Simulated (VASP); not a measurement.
Data:

```cif
data_Al2Pt
_chemical_formula_sum 'Al2 Pt1'
_space_group_name_H-M_alt 'P 1'
_space_group_IT_number 1
_cell_length_a 4.17145
_cell_length_b 4.17145
_cell_length_c 4.17145
_cell_angle_alpha 60.000
_cell_angle_beta 60.000
_cell_angle_gamma 60.000
loop_
_space_group_symop_operation_xyz
  'x, y, z'
loop_
_atom_site_label
_atom_site_type_symbol
_atom_site_fract_x
_atom_site_fract_y
_atom_site_fract_z
_atom_site_occupancy
Al1 Al 0.25000 0.25000 0.25000 1
Al2 Al 0.75000 0.75000 0.75000 1
Pt1 Pt 0.00000 0.00000 0.00000 1
```

Method: r2SCAN meta-GGA, VASP's PBE PAW potentials (set 64) (plane waves; VASP). Numerical set-up: 480 eV cut-off, 8×8×8 Γ-centred mesh, first-order Methfessel-Paxton smearing of 0.10 eV, potentials Al Pt.

Each relaxation starts from this cell and keeps its symmetry, so the cell can only stay cubic; distortions and other phases were not tried.

Problem. The cell is relaxed at 2 GPa. What happens?

Solution. The volume per atom goes from 17.11 to 16.88 Å³ (-1.3 %), and the cell stays cubic; its conventional cell (the one given above is primitive) becomes a = 5.873 Å, b = 5.873 Å, c = 5.873 Å, α = 90.00°, β = 90.00°, γ = 90.00°, space group Fm-3m.

Problem. The cell is relaxed at 15 GPa. What happens?

Solution. The volume per atom goes from 17.11 to 15.69 Å³ (-8.3 %), and the cell stays cubic; its conventional cell becomes a = 5.7321 Å, b = 5.7321 Å, c = 5.7321 Å, α = 90.00°, β = 90.00°, γ = 90.00°, space group Fm-3m.

Failed runs are left out, and for metals the shear rows, which the mesh's noise covers.

The compound is PtAl2 in the fluorite structure.
